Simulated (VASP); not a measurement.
A run of VASP 6.6.1 is set up as follows.

File INCAR:

```
PREC = Accurate
ENCUT = 600
EDIFF = 1E-7
ISMEAR = -1
SIGMA = 0.05
LREAL = False
LASPH = True
NELM = 60
ALGO = Fast
ISIF = 2
LWAVE = False
LCHARG = False
LMAXMIX = 4
GGA = PE
NBANDS = 19
```

Contents of KPOINTS:

```
regular mesh
0
Gamma
  7 7 7
```

POSCAR

```
CsRe
1.0
    0.0000000000      3.4223023900      3.4223023900
    3.4223023900      0.0000000000      3.4223023900
    3.4223023900      3.4223023900      0.0000000000
Cs Re
1 1
Direct
    0.2500000000      0.2500000000      0.2500000000
    0.5000000000      0.5000000000      0.5000000000
```

Contents of KPOINTS_OPT:

```
path GXWKGLUWLK,UX
20
line-mode
reciprocal
 0.0000000000  0.0000000000  0.0000000000  G
 0.5000000000  0.0000000000  0.5000000000  X

 0.5000000000  0.0000000000  0.5000000000  X
 0.5000000000  0.2500000000  0.7500000000  W

 0.5000000000  0.2500000000  0.7500000000  W
 0.3750000000  0.3750000000  0.7500000000  K

 0.3750000000  0.3750000000  0.7500000000  K
 0.0000000000  0.0000000000  0.0000000000  G

 0.0000000000  0.0000000000  0.0000000000  G
 0.5000000000  0.5000000000  0.5000000000  L

 0.5000000000  0.5000000000  0.5000000000  L
 0.6250000000  0.2500000000  0.6250000000  U

 0.6250000000  0.2500000000  0.6250000000  U
 0.5000000000  0.2500000000  0.7500000000  W

 0.5000000000  0.2500000000  0.7500000000  W
 0.5000000000  0.5000000000  0.5000000000  L

 0.5000000000  0.5000000000  0.5000000000  L
 0.3750000000  0.3750000000  0.7500000000  K

 0.6250000000  0.2500000000  0.6250000000  U
 0.5000000000  0.0000000000  0.5000000000  X
```

Potentials or basis: VASP PAW PBE potentials, release 64 (Cs_sv_GW, Re_sv_GW).

Command:

```console
$ cat potpaw_PBE.64/Cs_sv_GW/POTCAR potpaw_PBE.64/Re_sv_GW/POTCAR > POTCAR
$ mpirun -np 1 vasp_std > vasp.out
```

**Question.** Predict the pressure.

**Answer.** -1.6 GPa.

**Question.** Predict the band gap along the path.

**Answer.** None (metal or under the smearing width).

Levels at the corners of the path, in eV from the Fermi level:
```csv
point,band 9,band 10,band 11,band 12,band 13,band 14,band 15,band 16
Γ,-2.30,-0.60,-0.60,0.50,0.50,0.50,3.42,3.42
X,-1.04,-0.98,-0.18,-0.18,-0.15,0.90,1.99,5.01
X,-1.04,-0.98,-0.18,-0.18,-0.15,0.90,1.99,5.01
W,-1.05,-0.91,-0.42,-0.08,0.28,0.56,3.02,3.41
W,-1.05,-0.91,-0.42,-0.08,0.28,0.56,3.02,3.41
K,-1.09,-0.76,-0.48,-0.04,0.12,0.59,2.52,4.39
K,-1.09,-0.76,-0.48,-0.04,0.12,0.59,2.52,4.39
Γ,-2.30,-0.60,-0.60,0.50,0.50,0.50,3.42,3.42
Γ,-2.30,-0.60,-0.60,0.50,0.50,0.50,3.42,3.42
L,-0.66,-0.51,-0.49,-0.49,0.05,0.05,2.81,4.20
L,-0.66,-0.51,-0.49,-0.49,0.05,0.05,2.81,4.20
U,-1.09,-0.76,-0.48,-0.04,0.12,0.59,2.52,4.39
U,-1.09,-0.76,-0.48,-0.04,0.12,0.59,2.52,4.39
W,-1.05,-0.91,-0.42,-0.08,0.28,0.56,3.02,3.41
W,-1.05,-0.91,-0.42,-0.08,0.28,0.56,3.02,3.41
L,-0.66,-0.51,-0.49,-0.49,0.05,0.05,2.81,4.20
L,-0.66,-0.51,-0.49,-0.49,0.05,0.05,2.81,4.20
K,-1.09,-0.76,-0.48,-0.04,0.12,0.59,2.52,4.39
U,-1.09,-0.76,-0.48,-0.04,0.12,0.59,2.52,4.39
X,-1.04,-0.98,-0.18,-0.18,-0.15,0.90,1.99,5.01
```

Caveat: spin-orbit coupling is left out, which moves the levels of the heavy elements.

Cost: the PBE band structure behind this (2 atoms in its input) took 6 min of wall time on one MPI rank of Intel Xeon Platinum 8488C (Sapphire Rapids). The host was shared with other jobs, which can slow a run.
